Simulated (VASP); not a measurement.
Calculation: vdW-DF-cx, VASP's PBE PAW potentials (set 64) (plane waves; VASP 6.6.1).

A VASP calculation is set up with these files.

INCAR:
```
LCHARG=.False.
SIGMA=0.05
ISMEAR=0
LUSE_VDW=.True.
ENCUT=520
PREC=Accurate
ICHARG=11   ! fixed density
LASPH=.True.   ! aspherical one-centre terms
EDIFF=1E-7
AGGAC=0.0
ALGO=Normal   ! blocked Davidson
LREAL=.False.
LMAXMIX=6   ! l cut-off of mixed one-centre charges
NELM=100
LWAVE=.False.
GGA=CX
SYSTEM=Yb
LORBIT=11
```

### POSCAR
```
Yb
1
    0.0000000000     2.6429828537     2.6429828537
    2.6429828537     0.0000000000     2.6429828537
    2.6429828537     2.6429828537     0.0000000000
Yb
1
Direct
  0.0000000000   0.0000000000   0.0000000000
```

### KPOINTS
```
k-points along high-symmetry lines
15
Line-mode
Reciprocal
  0.000000   0.000000   0.000000 ! GAMMA
  0.500000   0.000000   0.500000 ! X

  0.500000   0.000000   0.500000 ! X
  0.625000   0.250000   0.625000 ! U

  0.375000   0.375000   0.750000 ! K
  0.000000   0.000000   0.000000 ! GAMMA

  0.000000   0.000000   0.000000 ! GAMMA
  0.500000   0.500000   0.500000 ! L

  0.500000   0.500000   0.500000 ! L
  0.500000   0.250000   0.750000 ! W

  0.500000   0.250000   0.750000 ! W
  0.500000   0.000000   0.500000 ! X
```

POTCAR, in this order: Yb_2 (PBE.64 set). Program: vasp_std. Read from the step before: CHGCAR.

What VASP printed:

**OSZICAR**
```
       N       E                     dE             d eps       ncg     rms          rms(c)
DAV:   1     0.518090984349E+01    0.51809E+01   -0.44281E+03  1504   0.874E+02
DAV:   2     0.518550733239E+00   -0.46624E+01   -0.45880E+01  1688   0.507E+01
DAV:   3     0.487083677678E+00   -0.31467E-01   -0.31429E-01  2048   0.479E+00
DAV:   4     0.487011147158E+00   -0.72531E-04   -0.72530E-04  1984   0.182E-01
DAV:   5     0.487011049437E+00   -0.97721E-07   -0.97962E-07  1976   0.435E-03
DAV:   6     0.487011049290E+00   -0.14666E-09   -0.47504E-10  1920   0.139E-04
   1 F= 0.48701105E+00 E0= 0.48780275E+00  d E =-.158339E-02
```

OUTCAR:
```
 val. band max:        1.6223462679   @ k =   0.5000   0.3214   0.6786

 cond. band min:       1.6512217088   @ k =   0.5000   0.3393   0.6607



 k-point     1 :       0.0000    0.0000    0.0000
  band No.  band energies     occupation
      1     -21.3342      2.00000
      2     -21.3342      2.00000
      3     -21.3342      2.00000
      4      -3.4904      2.00000
      5       4.7304      0.00000
      6       4.7304      0.00000
      7       4.7304      0.00000
      8       6.8973      0.00000

 k-point     2 :       0.0357    0.0000    0.0357
  band No.  band energies     occupation
      1     -21.3386      2.00000
      2     -21.3358      2.00000
      3     -21.3358      2.00000
      4      -3.4509      2.00000
      5       4.6656      0.00000
      6       4.7501      0.00000
      7       4.7501      0.00000
      8       6.8164      0.00000

 k-point     3 :       0.0714    0.0000    0.0714
  band No.  band energies     occupation
      1     -21.3517      2.00000
      2     -21.3404      2.00000
      3     -21.3404      2.00000
      4      -3.3331      2.00000
      5       4.4856      0.00000
      6       4.8095      0.00000
      7       4.8095      0.00000
      8       6.5834      0.00000

 k-point     4 :       0.1071    0.0000    0.1071
  band No.  band energies     occupation
      1     -21.3725      2.00000
      2     -21.3480      2.00000
      3     -21.3480      2.00000
      4      -3.1396      2.00000
      5       4.2242      0.00000
      6       4.9092      0.00000
      7       4.9092      0.00000
      8       6.2259      0.00000

 k-point     5 :       0.1429    0.0000    0.1429
  band No.  band energies     occupation
      1     -21.3999      2.00000
      2     -21.3579      2.00000
      3     -21.3579      2.00000
      4      -2.8746      2.00000
      5       3.9178      0.00000
      6       5.0501      0.00000
      7       5.0501      0.00000
      8       5.7843      0.00000
...
```

The 4f electrons are frozen in the core of the lanthanide potential, so the filled 4f levels of divalent Yb are missing from the bands. The run has no spin–orbit coupling. The band edges printed are taken only from the points along the path, so the 0.03 eV between them is no real band gap: fcc Yb is a metal. The density is held fixed in this step, so its total energy and stress have no physical meaning.

The compound is Yb in the fcc structure. It was relaxed first, which changed the volume by -10 %.
